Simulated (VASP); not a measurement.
Computed with PBE GGA with spin-orbit coupling, VASP's PBE PAW potentials (set 64) (plane waves; VASP).

A VASP calculation is set up with these files.

File POSCAR:
```
BaZrO3
1
    4.2365739830     0.0000000000     0.0000000000
    0.0000000000     4.2365739830     0.0000000000
    0.0000000000     0.0000000000     4.2365739830
Ba Zr O
1 1 3
Direct
  0.0000000000   0.0000000000   0.0000000000
  0.5000000000   0.5000000000   0.5000000000
  0.5000000000   0.0000000000   0.5000000000
  0.0000000000   0.5000000000   0.5000000000
  0.5000000000   0.5000000000   0.0000000000
```

KPOINTS:
```
Automatic mesh
0
Gamma
5 5 5
0 0 0
```

INCAR:
```
GGA_COMPAT = .False.
GGA = PE   ! PBE
NELM = 100
SYSTEM = BaZrO3
SIGMA = 0.05   ! width (eV)
ISMEAR = 0
EDIFF = 1E-6   ! SCF stop (eV)
PREC = Accurate
LASPH = .True.   ! aspherical one-centre terms
LREAL = .False.   ! projection in real space or not
LWAVE = .False.
MAGMOM = 15*0
ENCUT = 520
LMAXMIX = 4   ! l cut-off of mixed one-centre charges
ALGO = Normal   ! blocked Davidson
LSORBIT = .True.
LCHARG = .False.
```

**KPOINTS_OPT**
```
k-points along high-symmetry lines
8
Line-mode
Reciprocal
  0.000000   0.000000   0.000000 ! GAMMA
  0.000000   0.500000   0.000000 ! X

  0.000000   0.500000   0.000000 ! X
  0.500000   0.500000   0.000000 ! M

  0.500000   0.500000   0.000000 ! M
  0.000000   0.000000   0.000000 ! GAMMA

  0.000000   0.000000   0.000000 ! GAMMA
  0.500000   0.500000   0.500000 ! R

  0.500000   0.500000   0.500000 ! R
  0.000000   0.500000   0.000000 ! X

  0.500000   0.500000   0.500000 ! R
  0.500000   0.500000   0.000000 ! M
```

POTCAR, in this order: Ba_sv Zr_sv O (PBE.64 set). Program: vasp_ncl.

Output of the run:

**OSZICAR**
```
       N       E                     dE             d eps       ncg     rms          rms(c)
DAV:   1     0.343827672202E+03    0.34383E+03   -0.21613E+04   960   0.163E+03
DAV:   2    -0.218898260540E+02   -0.36572E+03   -0.35569E+03  1208   0.405E+02
DAV:   3    -0.481505593957E+02   -0.26261E+02   -0.26154E+02  1320   0.107E+02
DAV:   4    -0.495838279738E+02   -0.14333E+01   -0.14322E+01  1432   0.199E+01
DAV:   5    -0.496544514676E+02   -0.70623E-01   -0.70615E-01  1344   0.300E+00    0.285E+01
DAV:   6    -0.419550028110E+02    0.76994E+01   -0.45706E+01  1192   0.446E+01    0.128E+01
DAV:   7    -0.420004790379E+02   -0.45476E-01   -0.41206E+00  1376   0.119E+01    0.730E+00
DAV:   8    -0.419823992806E+02    0.18080E-01   -0.37178E-01  1192   0.462E+00    0.832E-01
DAV:   9    -0.419813199900E+02    0.10793E-02   -0.64178E-02  1216   0.148E+00    0.470E-01
DAV:  10    -0.419828944079E+02   -0.15744E-02   -0.12749E-02  1208   0.956E-01    0.266E-01
DAV:  11    -0.419829948141E+02   -0.10041E-03   -0.10893E-03  1240   0.256E-01    0.739E-02
DAV:  12    -0.419829398673E+02    0.54947E-04   -0.26634E-04  1248   0.123E-01    0.245E-02
DAV:  13    -0.419829711646E+02   -0.31297E-04   -0.85087E-05  1232   0.648E-02    0.245E-02
DAV:  14    -0.419829675634E+02    0.36012E-05   -0.27351E-05  1280   0.346E-02    0.403E-03
DAV:  15    -0.419829677616E+02   -0.19818E-06   -0.22800E-06  1032   0.102E-02
   1 F= -.41982968E+02 E0= -.41982968E+02  d E =-.374948E-15  mag=     0.0000    -0.0000     0.0000
       N       E                     dE             ncg
       N       E                     dE             ncg
       N       E                     dE             ncg
       N       E                     dE             ncg
       N       E                     dE             ncg
```

**OUTCAR**
```
------------------------ aborting loop because EDIFF is reached ----------------------------------------
  FORCE on cell =-STRESS in cart. coord.  units (eV):
  Direction    XX          YY          ZZ          XY          YZ          ZX
  --------------------------------------------------------------------------------------
  Total       -0.0348309     -0.0348309     -0.0348309      0.0000000     -0.0000000     -0.0000000
  in kB       -0.7338905     -0.7338905     -0.7338905      0.0000000     -0.0000000     -0.0000000
  external PRESSURE =      -0.7338905 kB  Pullay stress =       0.0000000 kB
  volume of cell :       76.04
      direct lattice vectors                 reciprocal lattice vectors
     4.236573983  0.000000000  0.000000000     0.236039782  0.000000000  0.000000000
     0.000000000  4.236573983  0.000000000     0.000000000  0.236039782  0.000000000
     0.000000000  0.000000000  4.236573983     0.000000000  0.000000000  0.236039782
 POSITION                                       TOTAL-FORCE (eV/Angst)
 -----------------------------------------------------------------------------------
      0.00000      0.00000      0.00000         0.000000      0.000000      0.000000
      2.11829      2.11829      2.11829         0.000000      0.000000      0.000000
      2.11829      0.00000      2.11829         0.000000      0.000000      0.000000
      0.00000      2.11829      2.11829         0.000000      0.000000      0.000000
      2.11829      2.11829      0.00000         0.000000      0.000000      0.000000
 -----------------------------------------------------------------------------------
    total drift:                                0.000000     -0.000000     -0.000000
  FREE ENERGIE OF THE ION-ELECTRON SYSTEM (eV)
  ---------------------------------------------------
  free  energy   TOTEN  =       -41.9829677616 eV

  energy  without entropy=      -41.9829677616  energy(sigma->0) =      -41.98296776

 Ion:    1  E_soc:     -0.3844916

 Ion:    2  E_soc:     -0.1329581

 Ion:    3  E_soc:     -0.0003206

 Ion:    4  E_soc:     -0.0003206

 Ion:    5  E_soc:     -0.0003206
```
(Selected blocks of OUTCAR.)

### OUTCAR
```
 val. band max:        3.4640639994   @ k =   0.4000   0.4000   0.4000

 cond. band min:       6.6504954473   @ k =   0.0000   0.0000   0.0000


 Fermi energy:         3.7342619560

 k-point     1 :       0.0000    0.0000    0.0000
  band No.  band energies     occupation
      1     -43.6606      1.00000
      2     -43.6606      1.00000
      3     -22.9177      1.00000
      4     -22.9177      1.00000
      5     -21.8554      1.00000
      6     -21.8554      1.00000
      7     -21.2278      1.00000
      8     -21.2278      1.00000
      9     -21.2278      1.00000
     10     -21.2278      1.00000
     11     -12.7524      1.00000
     12     -12.7524      1.00000
     13     -12.4529      1.00000
     14     -12.4529      1.00000
     15     -12.4529      1.00000
     16     -12.4529      1.00000
     17      -8.2973      1.00000
     18      -8.2973      1.00000
     19      -6.3810      1.00000
     20      -6.3810      1.00000
     21      -6.3810      1.00000
     22      -6.3810      1.00000
     23       1.8822      1.00000
     24       1.8822      1.00000
     25       2.1643      1.00000
     26       2.1643      1.00000
     27       2.1643      1.00000
     28       2.1643      1.00000
     29       2.6191      1.00000
     30       2.6191      1.00000
     31       2.6191      1.00000
     32       2.6191      1.00000
     33       2.6341      1.00000
     34       2.6341      1.00000
     35       3.2276      1.00000
     36       3.2276      1.00000
     37       3.3464      1.00000
     38       3.3464      1.00000
     39       3.3464      1.00000
     40       3.3464      1.00000
     41       6.6505      0.00000
     42       6.6505      0.00000
     43       6.6505      0.00000
     44       6.6505      0.00000
     45       6.7300      0.00000
     46       6.7300      0.00000
     47       8.1700      0.00000
     48       8.1700      0.00000

 k-point     2 :       0.2000    0.0000    0.0000
  band No.  band energies     occupation
...
```

The compound is BaZrO3 in the cubic perovskite structure. It was relaxed first. The valence band maximum in the log is that of the 5×5×5 mesh, which misses R. Along the high-symmetry lines the maximum lies at R, at 3.568 eV, and the indirect gap from R to Γ is 3.08 eV.
